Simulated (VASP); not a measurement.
Here is the system:

```xyz
2
Lattice="1.3239 -2.2931 0.0000 1.3239 2.2931 0.0000 0.0000 0.0000 4.6581" Properties=species:S:1:pos:R:3 pbc="T T T"
Zn     1.3239     0.7644     1.1645
Zn     1.3239    -0.7644     3.4936
```

The numbers are results of r2SCAN meta-GGA, VASP's PBE PAW potentials (set 64) (plane waves; VASP 6.6.1), not measurements. Settings: 480 eV cut-off, 14×14×8 Γ-centred mesh, first-order Methfessel-Paxton smearing of 0.10 eV, potentials Zn.

Energy and stress use the plane-wave basis of the starting cell.

The ions, cell shape and volume at an external pressure of 5.0 GPa are relaxed. What does this cell relax into?

```xyz
2
Lattice="1.3143 -2.2764 0.0000 1.3143 2.2764 0.0000 0.0000 0.0000 4.5351" Properties=species:S:1:pos:R:3 pbc="T T T"
Zn     1.3143     0.7588     1.1338
Zn     1.3143    -0.7588     3.4013
```
Space group P6_3/mmc (194), at a tolerance of 0.03 Å.

How do energy and volume change from the first to the last step?

The energy (σ→0) changes by +8.6 meV/atom and the volume by -4.1 %, in 8 ionic steps.

```json
[
 {"step": "1", "E(σ→0) (eV)": "-17.8017", "max force (eV/Å)": "0.000", "pressure (GPa)": "0.69", "volume (Å³)": "28.28"},
 {"step": "2", "E(σ→0) (eV)": "-17.7689", "max force (eV/Å)": "0.000", "pressure (GPa)": "7.01", "volume (Å³)": "26.75"},
 {"step": "3", "E(σ→0) (eV)": "-17.7826", "max force (eV/Å)": "0.000", "pressure (GPa)": "5.29", "volume (Å³)": "27.13"},
 {"step": "4", "E(σ→0) (eV)": "-17.7843", "max force (eV/Å)": "0.000", "pressure (GPa)": "5.06", "volume (Å³)": "27.18"},
 {"step": "5", "E(σ→0) (eV)": "-17.7846", "max force (eV/Å)": "0.000", "pressure (GPa)": "5.00", "volume (Å³)": "27.17"},
 {"step": "6", "E(σ→0) (eV)": "-17.7844", "max force (eV/Å)": "0.000", "pressure (GPa)": "4.89", "volume (Å³)": "27.14"},
 {"step": "7", "E(σ→0) (eV)": "-17.7845", "max force (eV/Å)": "0.000", "pressure (GPa)": "4.89", "volume (Å³)": "27.14"},
 {"step": "8", "E(σ→0) (eV)": "-17.7845", "max force (eV/Å)": "0.000", "pressure (GPa)": "4.92", "volume (Å³)": "27.14"}
]
```

The compound is Zn in the hcp structure. This run relaxes it under an external pressure of 5 GPa. Symmetry was kept, so distortions that lower it aren't found.
